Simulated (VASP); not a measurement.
```
Na
1.0
    3.62772     0.00000     0.00000
    0.00000     5.92404     0.00000
    0.00000     0.00000    25.01049
Na
6
Direct
  0.61651   0.75000   0.33904
  0.06188   0.25000   0.39395
  0.31031   0.75000   0.47047
  0.68969   0.25000   0.52953
  0.93812   0.75000   0.60605
  0.38349   0.25000   0.66096
```

Method: PBE GGA, VASP's PBE PAW potentials (set 64) (plane waves; VASP 6.6.1). Settings: PREC = Normal, 400 eV cut-off, 8×5×1 Γ-centred mesh, first-order Methfessel-Paxton smearing of 0.10 eV, potentials Na_pv.

**Question.** Predict the energy per atom (σ→0), band gap (on the k-mesh) with the smallest direct gap where there is one.

**Answer.** 
```json
{
 "band gap (on the k-mesh)": "none (metal, semimetal or under 0.01 eV)",
 "energy per atom (σ→0)": "-1.208 eV/atom"
}
```

Only differences to runs with the same potentials and settings are physical.

The cell is a thin slab with vacuum, built from Na (bcc): (211) face.
